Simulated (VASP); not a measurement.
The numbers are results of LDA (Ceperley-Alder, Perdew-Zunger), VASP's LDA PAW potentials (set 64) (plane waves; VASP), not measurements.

Input for VASP

**INCAR**
```
ALGO=Normal
EDIFF=1E-6
EDIFFG=-0.02
ENCUT=500
IBRION=2
ISIF=3
ISMEAR=1
LASPH=T
LCHARG=F
LMAXMIX=4
LREAL=F
LWAVE=F
NELM=100
NSW=40
PREC=Accurate
PSTRESS=450
SIGMA=0.1
SYSTEM=CdI2
```

POSCAR:
```
CdI2
1
    1.7063424636    -2.9555612415     0.0000000000
    1.7063424636     2.9555612415    -0.0000000000
    0.0000000000    -0.0000000000     6.0644755450
Cd I
1 2
Direct
  0.0000000000   0.0000000000   1.0000000000
  0.3333330000   0.6666670000   0.3008280949
  0.6666670000   0.3333330000   0.6991719051
```

KPOINTS:
```
Automatic mesh
0
Gamma
10 10 5
0 0 0
```

POTCAR, in this order: Cd I (LDA.64 set). Program: vasp_std.

The run wrote:

OSZICAR:
```
       N       E                     dE             d eps       ncg     rms          rms(c)
DAV:   1     0.175222306787E+03    0.17522E+03   -0.12618E+04  4826   0.137E+03
DAV:   2     0.458588379495E+01   -0.17064E+03   -0.16697E+03  5698   0.311E+02
DAV:   3    -0.392767834407E+01   -0.85136E+01   -0.83951E+01  5787   0.690E+01
DAV:   4    -0.402699359908E+01   -0.99315E-01   -0.99196E-01  6001   0.709E+00
DAV:   5    -0.402865293796E+01   -0.16593E-02   -0.16593E-02  6185   0.882E-01    0.203E+01
DAV:   6    -0.376913813729E+01    0.25951E+00   -0.68382E-01  5643   0.127E+01    0.138E+01
DAV:   7    -0.374728774805E+01    0.21850E-01   -0.38538E-01  5210   0.463E+00    0.112E+00
DAV:   8    -0.373898721682E+01    0.83005E-02   -0.46801E-02  5107   0.307E+00    0.817E-01
DAV:   9    -0.373828431241E+01    0.70290E-03   -0.50340E-03  5503   0.469E-01    0.295E-01
DAV:  10    -0.373822617246E+01    0.58140E-04   -0.27566E-04  6132   0.170E-01    0.853E-02
DAV:  11    -0.373822000611E+01    0.61664E-05   -0.41653E-05  5419   0.495E-02    0.132E-02
DAV:  12    -0.373822024782E+01   -0.24171E-06   -0.32164E-06  5196   0.149E-02
   1 F= 0.13442103E+02 E0= 0.13442231E+02  d E =0.134421E+02
       N       E                     dE             d eps       ncg     rms          rms(c)
DAV:   1    -0.387848880745E+01   -0.14027E+00   -0.26758E-01  5245   0.623E+00    0.822E-01
DAV:   2    -0.386934159746E+01    0.91472E-02   -0.24227E-02  5346   0.261E+00    0.315E-01
DAV:   3    -0.386807950274E+01    0.12621E-02   -0.27710E-03  5710   0.565E-01    0.257E-01
DAV:   4    -0.386779348078E+01    0.28602E-03   -0.61028E-04  4934   0.170E-01    0.702E-02
DAV:   5    -0.386777730125E+01    0.16180E-04   -0.94648E-05  5813   0.159E-01    0.621E-02
DAV:   6    -0.386777774907E+01   -0.44782E-06   -0.11052E-05  5131   0.322E-02    0.239E-02
DAV:   7    -0.386777780419E+01   -0.55119E-07   -0.20424E-07  2577   0.359E-03
   2 F= 0.13442501E+02 E0= 0.13442640E+02  d E =0.397686E-03
       N       E                     dE             d eps       ncg     rms          rms(c)
DAV:   1    -0.379572861394E+01    0.72049E-01   -0.92403E-02  5256   0.364E+00    0.479E-01
DAV:   2    -0.379253533468E+01    0.31933E-02   -0.84750E-03  5358   0.156E+00    0.180E-01
DAV:   3    -0.379209775132E+01    0.43758E-03   -0.10022E-03  5703   0.335E-01    0.145E-01
DAV:   4    -0.379200502669E+01    0.92725E-04   -0.21378E-04  4918   0.106E-01    0.407E-02
DAV:   5    -0.379199958641E+01    0.54403E-05   -0.30945E-05  5738   0.914E-02    0.374E-02
DAV:   6    -0.379199974522E+01   -0.15881E-06   -0.33560E-06  4453   0.171E-02
   3 F= 0.13441740E+02 E0= 0.13441874E+02  d E =-.363446E-03
       N       E                     dE             d eps       ncg     rms          rms(c)
DAV:   1    -0.379415770534E+01   -0.21581E-02   -0.67784E-02  5362   0.194E+00    0.228E-01
DAV:   2    -0.379370940835E+01    0.44830E-03   -0.14879E-03  5444   0.319E-01    0.136E-01
DAV:   3    -0.379346699303E+01    0.24242E-03   -0.26308E-04  5758   0.154E-01    0.386E-02
DAV:   4    -0.379345626727E+01    0.10726E-04   -0.37515E-05  5754   0.543E-02    0.172E-02
DAV:   5    -0.379345600438E+01    0.26289E-06   -0.85458E-07  2923   0.980E-03
   4 F= 0.13441352E+02 E0= 0.13441491E+02  d E =-.387954E-03
```

OUTCAR:
```
------------------------ aborting loop because EDIFF is reached ----------------------------------------
  FORCE on cell =-STRESS in cart. coord.  units (eV):
  Direction    XX          YY          ZZ          XY          YZ          ZX
  --------------------------------------------------------------------------------------
  Total       17.2566640     17.2575381     17.2155121      0.0000000     -0.0006708      0.0000000
  in kB      450.5706626    450.5934864    449.4961895      0.0000000     -0.0175150      0.0000000
  external PRESSURE =       0.2201128 kB  Pullay stress =     450.0000000 kB
  volume of cell :       61.36
      direct lattice vectors                 reciprocal lattice vectors
     1.710793149 -2.963190188 -0.000032163     0.292262101 -0.168737060  0.000001841
     1.710793149  2.963190188  0.000032163     0.292262101  0.168737060 -0.000001841
     0.000000000  0.000066045  6.052258789     0.000000000 -0.000001793  0.165227568
  FREE ENERGIE OF THE ION-ELECTRON SYSTEM (eV)
  ---------------------------------------------------
  free  energy   TOTEN  =        -3.7934560044 eV

  energy  without entropy=       -3.7930395661  energy(sigma->0) =       -3.79331719
  enthalpy is  TOTEN    =        13.4413518636 eV   P V=       17.2348078680

 reached required accuracy - stopping structural energy minimisation
```
(Selected blocks of OUTCAR.)

CONTCAR:
```
CdI2
   1.00000000000000
     1.7107931494834074   -2.9631901881510632   -0.0000321632004001
     1.7107931494834074    2.9631901881510632    0.0000321632004001
     0.0000000000000000    0.0000660454429335    6.0522587894517317
  Cd              I
     1     2
Direct
     1.0000000000000000    0.0000000000000000    1.0000000000000000
     0.3333320715156428    0.6666679284843572    0.3000129885404159
     0.6666679284843572    0.3333320715156428    0.6999870114595843
```

The compound is CdI2 in the 1T layered structure. This run relaxes it under an external pressure of 45 GPa. Symmetry was kept, so distortions that lower it aren't found.
